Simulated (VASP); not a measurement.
# SnAs with r2SCAN + rVV10: from relaxation to properties, part 3 of 7

What structure and properties does r2SCAN + rVV10 give SnAs, and how near are they to the measured ones? Left out of this account: 1 further run (core levels: core levels are not valid at this level). The start is a cell from a database of measured crystal structures.

VASP 6.6.1, plane waves and PAW; the level of theory is named at each step.

Still holding for the runs below: This run has no spin polarisation. Its electron count is odd, so without a moment it is a metal by construction. The k-mesh is coarse for a metal.

So far. Step 3 (Relaxing cell and atoms (r2SCAN + rVV10)): It ends with forces that vanish by symmetry and a pressure of 0.01 GPa. The volume lies +2.1 % from that of the database's start. The relaxed cell has a = 5.721 Å (conventional setting).

The database entry behind the starting cell differs from later determinations by our own check (an axis about 0.7 % short against later determinations), so it need not match the best structure at ambient conditions.

### 4. Second relaxation

Level of this step: r2SCAN with rVV10; plane waves and PAW (Sn_d, As) (VASP).

A relaxation keeps the plane waves of the cell it began with, so it is repeated from the new cell, on a basis made for it.

Contents of INCAR:

```
SYSTEM = SnAs
PREC = Accurate
ENCUT = 400
EDIFF = 1E-06
NELM = 100
ISMEAR = 0
SIGMA = 0.05
LREAL = .FALSE.
ALGO = Normal
METAGGA = R2SCAN
LUSE_VDW = .TRUE.
IVDW_NL = 2
BPARAM = 11.95
CPARAM = 0.0093
LASPH = .TRUE.
NBANDS = 15
LORBIT = 11
LWAVE = .FALSE.
LCHARG = .FALSE.
KPAR = 2
IBRION = 2
NSW = 60
ISIF = 3
EDIFFG = -0.01
```

Contents of POSCAR:

```
SnAs
1.0
    0.0000000000      2.8606905512      2.8606905512
    2.8606905512      0.0000000000      2.8606905512
    2.8606905512      2.8606905512      0.0000000000
Sn As
1 1
Direct
    0.0000000000      0.0000000000      0.0000000000
    0.5000000000      0.5000000000      0.5000000000
```

Contents of KPOINTS:

```
Automatic mesh
0
Gamma
6 6 6
0 0 0
```

PAW data sets: Sn_d and As (PBE family, release 64).

The run is started by

```console
mpirun -np 2 vasp_std
```

Output:

```text
[... set-up lines as in an earlier step ...]
 entering main loop
       N       E                     dE             d eps       ncg     rms          rms(c)
Total rVV10 correction in eV:      0.4321812    21.5668747
Total rVV10 correction in eV:      0.4321812    21.5668747
DAV:   1     0.745233662665E+02    0.74523E+02   -0.82619E+03   494   0.137E+03
DAV:   2    -0.334609300218E+02   -0.10798E+03   -0.10546E+03   515   0.334E+02
DAV:   3    -0.417907055897E+02   -0.83298E+01   -0.82950E+01   620   0.844E+01
DAV:   4    -0.419808781726E+02   -0.19017E+00   -0.19015E+00   551   0.140E+01
DAV:   5    -0.419870738812E+02   -0.61957E-02   -0.61957E-02   683   0.224E+00    0.359E+00
Total rVV10 correction in eV:      0.4335207    21.5668756
Total rVV10 correction in eV:      0.4335207    21.5668756
DAV:   6    -0.390664900267E+02    0.29206E+01   -0.81240E-01   613   0.150E+01    0.209E+00
Total rVV10 correction in eV:      0.4369091    21.5668756
Total rVV10 correction in eV:      0.4369091    21.5668756
DAV:   7    -0.390646904436E+02    0.17996E-02   -0.78467E-02   515   0.178E+00    0.932E-01
Total rVV10 correction in eV:      0.4382636    21.5668756
Total rVV10 correction in eV:      0.4382636    21.5668756
DAV:   8    -0.390675204565E+02   -0.28300E-02   -0.52644E-03   578   0.737E-01    0.277E-01
Total rVV10 correction in eV:      0.4388267    21.5668756
Total rVV10 correction in eV:      0.4388267    21.5668756
DAV:   9    -0.390679027111E+02   -0.38225E-03   -0.61467E-04   543   0.214E-01    0.533E-02
Total rVV10 correction in eV:      0.4388425    21.5668756
Total rVV10 correction in eV:      0.4388425    21.5668756
DAV:  10    -0.390679116609E+02   -0.89498E-05   -0.10534E-04   634   0.123E-01    0.272E-02
Total rVV10 correction in eV:      0.4389006    21.5668756
Total rVV10 correction in eV:      0.4389006    21.5668756
DAV:  11    -0.390679157698E+02   -0.41089E-05   -0.99477E-06   613   0.374E-02    0.459E-03
Total rVV10 correction in eV:      0.4389205    21.5668756
Total rVV10 correction in eV:      0.4389205    21.5668756
DAV:  12    -0.390679164626E+02   -0.69277E-06   -0.18949E-06   387   0.232E-02
Total rVV10 correction in eV:      0.4389242    21.5668756
Total rVV10 correction in eV:      0.4389242    21.5668756
Total rVV10 correction in eV:      0.4389261    21.5668756
Total rVV10 correction in eV:      0.4389261    21.5668756
   1 F= -.39067916E+02 E0= -.39067314E+02  d E =-.390679E+02
 curvature:   0.00 expect dE= 0.000E+00 dE for cont linesearch  0.000E+00
 trial: gam= 0.00000 g(F)=  0.162E-60 g(S)=  0.128E-04 ort = 0.000E+00 (trialstep = 0.100E+01)
 search vector abs. value=  0.128E-04
 reached required accuracy - stopping structural energy minimisation
```

Run time: 48 s. Hardware: 2 MPI ranks of AMD EPYC 7R43, shared host; peak memory 0.44 GiB.

OUTCAR, selected parts (step 4):

```text
  LATTYP: Found a face centered cubic cell.
 ALAT       =     5.7213811024

The static configuration has the point symmetry O_h .

 Found     16 irreducible k-points:

   ENCUT  =  400.0 eV  29.40 Ry    5.42 a.u.   6.60  6.60  6.60*2*pi/ulx,y,z

   NELECT =      19.0000    total number of electrons

 E-fermi :   6.6999

 k-point     1 :       0.0000    0.0000    0.0000
  band No.  band energies     occupation
    ...
      6      -6.8402      2.00000
      7       4.5364      2.00000
      8       5.6963      2.00000
      9       5.6963      2.00000
     10       5.6963      2.00000
     11      12.7924      0.00000
     12      12.7925      0.00000
     13      12.7925      0.00000
     14      13.3561      0.00000
     15      13.3561      0.00000

 k-point     2 :       0.1667    0.0000    0.0000
  band No.  band energies     occupation
    ...
      5     -15.2682      2.00000
      6      -6.4949      2.00000
      7       2.2593      2.00000
      8       5.7483      2.00000
      9       5.7483      2.00000
     10       7.3050      0.00000
     11      11.1519      0.00000
     12      11.1520      0.00000
     13      11.4181      0.00000
     14      13.5357      0.00000
    ...

  Total        0.0132758      0.0132758      0.0132758     -0.0000000      0.0000000     -0.0000000
  in kB        0.4542850      0.4542850      0.4542850     -0.0000000      0.0000000     -0.0000000
  external PRESSURE =       0.4542850 kB  Pullay stress =       0.0000000 kB

  energy-cutoff  :      400.00
  volume of cell :       46.82
      direct lattice vectors                 reciprocal lattice vectors
     0.000000000  2.860690551  2.860690551    -0.174782973  0.174782973  0.174782973
     2.860690551  0.000000000  2.860690551     0.174782973 -0.174782973  0.174782973
     2.860690551  2.860690551  0.000000000     0.174782973  0.174782973 -0.174782973

 POSITION                                       TOTAL-FORCE (eV/Angst)
 -----------------------------------------------------------------------------------
      0.00000      0.00000      0.00000         0.000000     -0.000000      0.000000
      2.86069      2.86069      2.86069        -0.000000      0.000000     -0.000000
 -----------------------------------------------------------------------------------
    total drift:                               -0.000000      0.000000      0.000000

  FREE ENERGIE OF THE ION-ELECTRON SYSTEM (eV)
  ---------------------------------------------------
  free  energy   TOTEN  =       -39.0679164626 eV

  energy  without entropy=      -39.0667119234  energy(sigma->0) =      -39.06731419

 total charge
# of ion       s       p       d       tot
------------------------------------------
    1        1.196   0.973  10.016  12.185
    2        1.251   1.491   0.036   2.778
--------------------------------------------------
tot          2.447   2.464  10.052  14.963

[... 5 parts as in an earlier step ...]

[... 6 further parts left out ...]
```

Little changed from the start: no atom moved by 0.005 Å and no cell edge by 0.1 %.

This step gave:

```yaml
fermi_energy: 6.700 eV
pressure: 0.04543 GPa
scf_cycles_over_all_ionic_steps: 12
```

It ends with forces that vanish by symmetry and a pressure of 0.05 GPa. The volume moved by under 0.01 %: the run met its threshold at the first step.

### 5. Single point with fields (r2SCAN + rVV10)

A single point on the relaxed cell gives a clean self-consistent state, with density, ELF and potential written out.

Changes to INCAR since step 4:

```diff
@@ -18,7 +18,5 @@
 LWAVE = .FALSE.
-LCHARG = .FALSE.
-KPAR = 2
-IBRION = 2
-NSW = 60
-ISIF = 3
-EDIFFG = -0.01
+LCHARG = .TRUE.
+ISIF = 2
+LELF = .TRUE.
+LVHAR = .TRUE.
```

POSCAR is that of step 4.

KPOINTS is that of step 4.

The run is started by

```console
mpirun -np 2 vasp_std
```

Output:

```text
[banner, memory and clock lines left out]
running    2 mpi-ranks, on    1 nodes
 distrk:  each k-point on    2 cores,    1 groups
 distr:  one band on    1 cores,    2 groups

 POSCAR found type information on POSCAR SnAs
 POSCAR found :  2 types and       2 ions
 [... a notice as in an earlier step ...]

 [... a notice as in an earlier step ...]

 LDA part: xc-table for (None), standard interpolation
|                                                                             |
|           W    W    AA    RRRRR   N    N  II  N    N   GGGG   !!!           |
|           W    W   A  A   R    R  NN   N  II  NN   N  G    G  !!!           |
|           W    W  A    A  R    R  N N  N  II  N N  N  G       !!!           |
|           W WW W  AAAAAA  RRRRR   N  N N  II  N  N N  G  GGG   !            |
|           WW  WW  A    A  R   R   N   NN  II  N   NN  G    G                |
|           W    W  A    A  R    R  N    N  II  N    N   GGGG   !!!           |
|                                                                             |
|     The number of bands has been changed from the values supplied in        |
|     The orbitals not found in the WAVECAR file will be initialized with     |
|     random numbers, which is usually adequate. For correlated               |
|     calculations, however, you should redo the groundstate calculation.     |
|     I found NBANDS = 15. Now, NBANDS = 16.                                  |
|                                                                             |

 POSCAR, INCAR and KPOINTS ok, starting setup
 FFT: planning ... GRIDC
 FFT: planning ... GRID_SOFT
 FFT: planning ... GRID
 WAVECAR not read
 entering main loop
       N       E                     dE             d eps       ncg     rms          rms(c)
Total rVV10 correction in eV:      0.4321812    21.5668747
DAV:   1     0.760570616886E+02    0.76057E+02   -0.82119E+03   520   0.133E+03
DAV:   2    -0.339109669126E+02   -0.10997E+03   -0.10696E+03   560   0.316E+02
DAV:   3    -0.418125655749E+02   -0.79016E+01   -0.78658E+01   616   0.789E+01
DAV:   4    -0.419814141550E+02   -0.16885E+00   -0.16883E+00   616   0.128E+01
DAV:   5    -0.419871060439E+02   -0.56919E-02   -0.56918E-02   704   0.217E+00    0.359E+00
Total rVV10 correction in eV:      0.4335211    21.5668756
DAV:   6    -0.390664318237E+02    0.29207E+01   -0.78742E-01   656   0.141E+01    0.210E+00
Total rVV10 correction in eV:      0.4369069    21.5668756
DAV:   7    -0.390647268206E+02    0.17050E-02   -0.78403E-02   600   0.167E+00    0.930E-01
Total rVV10 correction in eV:      0.4382625    21.5668756
DAV:   8    -0.390675115921E+02   -0.27848E-02   -0.51091E-03   640   0.694E-01    0.278E-01
Total rVV10 correction in eV:      0.4388315    21.5668756
DAV:   9    -0.390679030824E+02   -0.39149E-03   -0.60405E-04   600   0.203E-01    0.537E-02
Total rVV10 correction in eV:      0.4388425    21.5668756
DAV:  10    -0.390679114090E+02   -0.83265E-05   -0.10040E-04   672   0.115E-01    0.272E-02
Total rVV10 correction in eV:      0.4388984    21.5668756
DAV:  11    -0.390679157194E+02   -0.43104E-05   -0.97220E-06   688   0.348E-02    0.478E-03
Total rVV10 correction in eV:      0.4389204    21.5668756
DAV:  12    -0.390679164650E+02   -0.74562E-06   -0.18968E-06   472   0.215E-02
Total rVV10 correction in eV:      0.4389240    21.5668756
Total rVV10 correction in eV:      0.4389258    21.5668756
   1 F= -.39067916E+02 E0= -.39067314E+02  d E =-.120454E-02
```

The job ended after 39 s (2 MPI ranks; peak memory 0.33 GiB; 75 s of CPU time).

Parts of OUTCAR (step 5):

```text
The static configuration has the point symmetry O_h .

 Found     16 irreducible k-points:

   k-points           NKPTS =     16   k-points in BZ     NKDIM =     16   number of bands    NBANDS=     16

   NELECT =      19.0000    total number of electrons

 E-fermi :   6.6999

 k-point     1 :       0.0000    0.0000    0.0000
  band No.  band energies     occupation
    ...
      6      -6.8402      2.00000
      7       4.5364      2.00000
      8       5.6963      2.00000
      9       5.6963      2.00000
     10       5.6963      2.00000
     11      12.7924      0.00000
     12      12.7925      0.00000
     13      12.7925      0.00000
     14      13.3561      0.00000
     15      13.3561      0.00000
    ...

 k-point     6 :       0.3333    0.1667    0.0000
  band No.  band energies     occupation
    ...
      6      -5.6160      2.00000
      7       0.5544      2.00000
      8       4.6729      2.00000
      9       4.8836      2.00000
     10       6.4385      2.00000
     11      10.5279      0.00000
     12      11.8088      0.00000
     13      11.8585      0.00000
     14      12.8259      0.00000
     15      16.9384      0.00000
    ...

  Total        0.0131905      0.0131905      0.0131905     -0.0000000      0.0000000     -0.0000000
  in kB        0.4513665      0.4513665      0.4513665     -0.0000000      0.0000000     -0.0000000
  external PRESSURE =       0.4513665 kB  Pullay stress =       0.0000000 kB

 POSITION                                       TOTAL-FORCE (eV/Angst)
 -----------------------------------------------------------------------------------
      0.00000      0.00000      0.00000        -0.000000      0.000000     -0.000000
      2.86069      2.86069      2.86069         0.000000     -0.000000      0.000000
 -----------------------------------------------------------------------------------
    total drift:                               -0.000000      0.000000      0.000000

  FREE ENERGIE OF THE ION-ELECTRON SYSTEM (eV)
  ---------------------------------------------------
  free  energy   TOTEN  =       -39.0679164650 eV

  energy  without entropy=      -39.0667119258  energy(sigma->0) =      -39.06731420

[... 12 parts as in an earlier step ...]

[... 1 further part left out ...]
```

This step gave:

```yaml
scf_cycles: 12
bands: 16
pressure: 0.04514 GPa
```

Valence electrons inside each PAW sphere by angular momentum. Sphere charges, by row:

```
atom  s (e)  p (e)  d (e)  tot (e)
 Sn1  1.196  0.973  10.02    12.19
 As2  1.251  1.491  0.036    2.778
```

Valence density in the ac plane of the conventional cell at fractional y = 0.000, with atoms of Sn and As within 0.2 Å of it. It is the smooth field of the valence electrons, not physical close to the nuclei.

Values in e/Å³, 16 rows by 16 columns, each cell a mean:
```
 9  5  1  0  0  0  1  0  0  0  1  0  0  1  3  7
 3  2  1  0  0  0  1  1  1  1  0  0  0  0  1  3
 1  0  0  0  0  0  0  0  0  0  0  0  0  0  0  1
 0  0  0  0  0  0  0  0  0  0  0  0  0  0  0  0
 0  0  0  0  0  0  0  0  0  0  0  0  0  0  0  0
 1  0  0  0  0  0  1  1  1  1  0  0  0  0  0  1
 0  1  0  0  0  0  2  5  6  3  1  0  0  0  1  0
 0  0  1  0  0  1  3  9 11  6  1  0  0  0  1  0
 0  0  1  0  0  1  3  7  9  5  1  0  0  0  1  0
 1  1  0  0  0  0  1  3  3  2  1  0  0  0  1  1
 0  0  0  0  0  0  0  1  1  0  0  0  0  0  0  0
 0  0  0  0  0  0  0  0  0  0  0  0  0  0  0  0
 0  0  0  0  0  0  0  0  0  0  0  0  0  0  0  0
 1  1  0  0  0  0  0  1  1  0  0  0  0  0  1  1
 6  3  1  0  0  0  1  0  0  1  0  0  0  0  2  5
11  6  1  0  0  0  1  0  0  0  1  0  0  1  3  9
```
Columns run along a (5.7 Å), rows up along c (5.7 Å), edges of the conventional cell, whose origin can differ from the input's. Atoms in or near the plane, at fractional coordinates: Sn at (0.00, 0.00), Sn at (0.50, 0.50), As at (0.50, 0.00), As at (0.00, 0.50).

Electrostatic potential energy in the ac plane of the conventional cell at fractional y = 0.000, with atoms of Sn and As within 0.2 Å of it. With pseudopotentials it is smooth inside the atoms' cores, unlike the true potential.

Ten even steps from '_' (-95 eV) to '@' (3 eV), each cell a mean:
```
__..**@@@@%%++****++##@@@@%%--__
--++%%@@@@@@##++++**%%@@@@@@**--
##%%@@@@@@@@@@%%%%@@@@@@@@@@@@%%
@@@@@@@@@@@@@@@@@@@@@@@@@@@@@@@@
@@@@@@@@@@@@@@@@@@@@@@@@@@@@@@@@
##%%@@@@@@@@%%**++##@@@@@@@@%%##
++++%%@@@@%%++....--##@@@@@@**++
%%++##@@@@##--____..++@@@@%%++**
**++##@@@@%%--____..**@@@@%%++**
++**%%@@@@@@**----++%%@@@@@@##++
%%@@@@@@@@@@@@%%##%%@@@@@@@@@@%%
@@@@@@@@@@@@@@@@@@@@@@@@@@@@@@@@
@@@@@@@@@@@@@@@@@@@@@@@@@@@@@@@@
++##@@@@@@@@%%####%%@@@@@@@@%%**
..--##@@@@@@**++++++%%@@@@%%++..
__..++@@@@%%++**%%++##@@@@##--__
```
Columns run along a (5.7 Å; values clipped at the 3rd and 97th percentile), rows up along c (5.7 Å), edges of the conventional cell, whose origin can differ from the input's. Atoms in or near the plane, at fractional coordinates: Sn at (0.00, 0.00), Sn at (0.50, 0.50), As at (0.50, 0.00), As at (0.00, 0.50).

ELF in the ac plane of the conventional cell at fractional y = 0.000, with atoms of Sn and As within 0.2 Å of it. It is the smooth field of the valence electrons, not physical close to the nuclei.

Values, 16 rows by 16 columns, each cell a mean:
```
0.12 0.19 0.39 0.41 0.61 0.79 0.79 0.66 0.60 0.75 0.82 0.71 0.48 0.41 0.30 0.13
0.27 0.35 0.38 0.35 0.49 0.69 0.79 0.79 0.79 0.81 0.76 0.59 0.39 0.35 0.38 0.30
0.42 0.38 0.31 0.25 0.28 0.49 0.69 0.79 0.81 0.75 0.60 0.36 0.23 0.27 0.35 0.41
0.49 0.45 0.32 0.16 0.13 0.28 0.49 0.61 0.63 0.55 0.38 0.18 0.12 0.23 0.39 0.48
0.73 0.66 0.48 0.25 0.16 0.25 0.35 0.41 0.43 0.39 0.30 0.18 0.18 0.36 0.59 0.71
0.82 0.79 0.69 0.48 0.32 0.31 0.38 0.39 0.38 0.39 0.34 0.30 0.38 0.60 0.76 0.82
0.71 0.78 0.79 0.66 0.45 0.38 0.35 0.19 0.16 0.26 0.39 0.39 0.55 0.75 0.81 0.75
0.52 0.71 0.82 0.73 0.49 0.42 0.27 0.12 0.26 0.16 0.38 0.43 0.63 0.81 0.79 0.60
0.60 0.75 0.82 0.71 0.48 0.41 0.30 0.13 0.12 0.19 0.39 0.41 0.61 0.79 0.79 0.66
0.79 0.81 0.76 0.59 0.39 0.35 0.38 0.30 0.27 0.35 0.38 0.35 0.49 0.69 0.79 0.79
0.81 0.75 0.60 0.36 0.23 0.27 0.35 0.41 0.42 0.38 0.31 0.25 0.28 0.49 0.69 0.79
0.63 0.55 0.38 0.18 0.12 0.23 0.39 0.48 0.49 0.45 0.32 0.16 0.13 0.28 0.49 0.61
0.43 0.39 0.30 0.18 0.18 0.36 0.59 0.71 0.73 0.66 0.48 0.25 0.16 0.25 0.35 0.41
0.38 0.39 0.34 0.30 0.38 0.60 0.76 0.82 0.82 0.79 0.69 0.48 0.32 0.31 0.38 0.39
0.16 0.26 0.39 0.39 0.55 0.75 0.81 0.75 0.71 0.78 0.79 0.66 0.45 0.38 0.35 0.19
0.26 0.16 0.38 0.43 0.63 0.81 0.79 0.60 0.52 0.71 0.82 0.73 0.49 0.42 0.27 0.12
```
Columns run along a (5.7 Å), rows up along c (5.7 Å), edges of the conventional cell, whose origin can differ from the input's. Atoms in or near the plane, at fractional coordinates: Sn at (0.00, 0.00), Sn at (0.50, 0.50), As at (0.50, 0.00), As at (0.00, 0.50).

In this run the pressure is 0.05 GPa, small enough to go on.

(Continued in part 4 of 7.)

[Lines on the potential files, build, host, timing and source positions are cut from VASP's logs without a mark.]

[Logs are printed without paths, hosts, clocks, repeated set-up lines and the standing remarks that a program may print on its own settings, such as how far it seeks lower states.]

[Hosts, paths, dates, database ids (printed as entryN), source tags and the programs' standing remarks are cut or masked in the printed files.]

[A measured line is paired with the nearest computed mode of its activity, which favours agreement.]

[In band tables of VASP the shares of atoms and orbitals are scaled to a sum of 1 inside the atoms' spheres.]
